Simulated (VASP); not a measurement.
These are PBEsol GGA, VASP's PBE PAW potentials (set 64) (plane waves; VASP) values and carry that method's errors.

VASP ran on this input.

### KPOINTS
```
K-points
0
gamma
10 10 3
0 0 0
```

POSCAR:
```
Pm
1.0
  3.6401260000   0.0000000000   0.0000000000
 -1.8200630000   3.1524410000   0.0000000000
  0.0000000000   0.0000000000  11.7121290000
Pm
4
direct
  0.0000000000   0.0000000000   0.0000000000
  0.0000000000   0.0000000000   0.5000000000
  0.3333330000   0.6666670000   0.2500000000
  0.6666670000   0.3333330000   0.7500000000
```

### INCAR
```
SYSTEM=Pm
PREC=Accurate; ENCUT=400; LREAL=.False.
LASPH=.True.
EDIFF=1E-6; NELM=100; ALGO=Normal
LMAXMIX=6
ISMEAR=1; SIGMA=0.1
GGA=PS
IBRION=2; NSW=60; ISIF=3
EDIFFG=-0.01
LWAVE=.False.; LCHARG=.False.
```

POTCAR, in this order: Pm_3 (PBE.64 set). Program: vasp_std.

The run wrote:

### OSZICAR
```
       N       E                     dE             d eps       ncg     rms          rms(c)
DAV:   1     0.227263690500E+03    0.22726E+03   -0.19358E+04  1456   0.126E+03
DAV:   2    -0.115500407834E+02   -0.23881E+03   -0.23595E+03  1678   0.315E+02
DAV:   3    -0.203821321805E+02   -0.88321E+01   -0.86047E+01  1972   0.473E+01
DAV:   4    -0.205718689088E+02   -0.18974E+00   -0.18315E+00  1848   0.673E+00
DAV:   5    -0.205808075513E+02   -0.89386E-02   -0.85789E-02  1956   0.854E-01    0.348E+01
DAV:   6    -0.205464087928E+02    0.34399E-01   -0.75175E-02  1726   0.156E+00    0.210E+01
DAV:   7    -0.205459937716E+02    0.41502E-03   -0.96779E-02  1628   0.178E+00    0.514E-01
DAV:   8    -0.205445337660E+02    0.14600E-02   -0.63179E-03  1894   0.442E-01    0.220E-01
DAV:   9    -0.205443763495E+02    0.15742E-03   -0.14724E-03  1712   0.225E-01    0.199E-01
DAV:  10    -0.205443646772E+02    0.11672E-04   -0.66337E-05  1918   0.436E-02    0.986E-03
DAV:  11    -0.205443637700E+02    0.90726E-06   -0.35670E-06  1408   0.115E-02
   1 F= -.20544364E+02 E0= -.20545196E+02  d E =-.205444E+02
       N       E                     dE             d eps       ncg     rms          rms(c)
DAV:   1    -0.210472237155E+02   -0.50286E+00   -0.11472E+01  1456   0.222E+01    0.436E+00
DAV:   2    -0.206747232710E+02    0.37250E+00   -0.70505E-01  1474   0.497E+00    0.212E+00
DAV:   3    -0.205896353052E+02    0.85088E-01   -0.15363E-01  1638   0.234E+00    0.818E-01
DAV:   4    -0.205667895451E+02    0.22846E-01   -0.60937E-02  1554   0.156E+00    0.545E-01
DAV:   5    -0.205667135006E+02    0.76045E-04   -0.67342E-03  1726   0.515E-01    0.337E-01
DAV:   6    -0.205666633994E+02    0.50101E-04   -0.37152E-04  1646   0.110E-01    0.177E-01
DAV:   7    -0.205666611490E+02    0.22504E-05   -0.32461E-05  1836   0.323E-02    0.584E-02
DAV:   8    -0.205666603884E+02    0.76060E-06   -0.10265E-06  1092   0.710E-03
   2 F= -.20566660E+02 E0= -.20567398E+02  d E =-.222966E-01
       N       E                     dE             d eps       ncg     rms          rms(c)
DAV:   1    -0.205732375942E+02   -0.65764E-02   -0.14984E-01  1456   0.255E+00    0.479E-01
DAV:   2    -0.205684207104E+02    0.48169E-02   -0.92009E-03  1486   0.563E-01    0.244E-01
DAV:   3    -0.205673043071E+02    0.11164E-02   -0.19725E-03  1672   0.264E-01    0.885E-02
DAV:   4    -0.205669967776E+02    0.30753E-03   -0.83436E-04  1528   0.181E-01    0.698E-02
DAV:   5    -0.205669871737E+02    0.96039E-05   -0.78880E-05  1746   0.551E-02    0.389E-02
DAV:   6    -0.205669849983E+02    0.21754E-05   -0.37333E-06  1378   0.111E-02    0.203E-02
DAV:   7    -0.205669845562E+02    0.44205E-06   -0.35547E-07   820   0.386E-03
   3 F= -.20566985E+02 E0= -.20567738E+02  d E =-.226208E-01
```

### OUTCAR
```
------------------------ aborting loop because EDIFF is reached ----------------------------------------
  FORCE on cell =-STRESS in cart. coord.  units (eV):
  Direction    XX          YY          ZZ          XY          YZ          ZX
  --------------------------------------------------------------------------------------
  Total       -0.0059097     -0.0059097     -0.0339499      0.0000000     -0.0000000      0.0000000
  in kB       -0.0731670     -0.0731670     -0.4203314      0.0000000     -0.0000000      0.0000000
  external PRESSURE =      -0.1888885 kB  Pullay stress =       0.0000000 kB
  volume of cell :      129.41
      direct lattice vectors                 reciprocal lattice vectors
     3.594709207  0.000000000  0.000000000     0.278186619  0.160611149  0.000000000
    -1.797354603  3.113108925  0.000000000     0.000000000  0.321222297  0.000000000
     0.000000000  0.000000000 11.563774269     0.000000000  0.000000000  0.086476956
 POSITION                                       TOTAL-FORCE (eV/Angst)
 -----------------------------------------------------------------------------------
      0.00000      0.00000      0.00000        -0.000000      0.000000     -0.000000
      0.00000      0.00000      5.78189        -0.000000      0.000000     -0.000000
     -0.00000      2.07541      2.89094         0.000000      0.000000      0.000000
      1.79736      1.03770      8.67283        -0.000000     -0.000000      0.000000
 -----------------------------------------------------------------------------------
    total drift:                                0.000000     -0.000000      0.000000
  FREE ENERGIE OF THE ION-ELECTRON SYSTEM (eV)
  ---------------------------------------------------
  free  energy   TOTEN  =       -20.5669845562 eV

  energy  without entropy=      -20.5692450941  energy(sigma->0) =      -20.56773807

 reached required accuracy - stopping structural energy minimisation
```
(Selected blocks of OUTCAR.)

### CONTCAR
```
Pm
   1.00000000000000
     3.5947092069393225    0.0000000000000000    0.0000000000000000
    -1.7973546034696612    3.1131089254964839    0.0000000000000000
     0.0000000000000000    0.0000000000000000   11.5637742688140452
  Pm
     4
Direct
     0.0000000000000000    0.0000000000000000    0.0000000000000000
     0.0000000000000000    0.0000000000000000    0.5000000000000000
     0.3333330000000032    0.6666669999999968    0.2500000000000000
     0.6666669999999968    0.3333330000000032    0.7500000000000000
```

**OUTCAR**
```
 val. band max:        3.3433905128   @ k =   0.2000   0.2000   0.3333

 cond. band min:       3.3698239381   @ k =   0.3000   0.2000   0.3333


 Fermi energy:         3.3689103422

 k-point     1 :       0.0000    0.0000    0.0000
  band No.  band energies     occupation
      1     -36.0305      2.00000
      2     -35.9731      2.00000
      3     -35.9403      2.00000
      4     -35.8815      2.00000
      5     -16.9067      2.00000
      6     -16.3509      2.00000
      7     -16.3296      2.00000
      8     -15.8983      2.00000
      9     -15.8983      2.00000
     10     -15.8345      2.00000
     11     -15.8345      2.00000
     12     -15.7982      2.00000
     13     -15.7982      2.00000
     14     -15.7325      2.00000
     15     -15.7325      2.00000
     16     -15.7089      2.00000
     17      -0.8631      2.00000
     18       0.6444      2.00000
     19       0.6702      2.00000
     20       1.2395      2.00000
     21       4.1223     -0.00000
     22       4.1682     -0.00000
     23       4.7061     -0.00000
     24       4.7061     -0.00000
     25       4.7667     -0.00000
     26       4.7667     -0.00000

 k-point     2 :       0.1000    0.0000    0.0000
  band No.  band energies     occupation
      1     -36.0194      2.00000
      2     -35.9650      2.00000
      3     -35.9322      2.00000
      4     -35.8764      2.00000
      5     -16.8709      2.00000
      6     -16.3630      2.00000
      7     -16.3448      2.00000
      8     -15.9834      2.00000
      9     -15.9256      2.00000
     10     -15.8917      2.00000
     11     -15.8630      2.00000
     12     -15.8540      2.00000
     13     -15.8188      2.00000
     14     -15.8177      2.00000
     15     -15.7441      2.00000
     16     -15.7237      2.00000
     17      -0.5944      2.00000
     18       0.8845      2.00000
     19       0.9080      2.00000
     20       1.5021      2.00000
     21       3.8086     -0.00000
     22       4.0020     -0.00000
...
```

The 4f electrons are frozen in the core of the lanthanide potential, so 4f levels and their magnetism are missing. Pm is a metal here: the "val. band max" and "cond. band min" lines only give the levels next to the Fermi energy on this k-mesh, not the edges of a gap. Energy and stress use the plane-wave basis of the starting cell.

The structure was generated: Pm was put into the dhcp type (P6_3/mmc), which need not be its known phase. This run relaxes it. Symmetry was kept, so distortions that lower it aren't found.
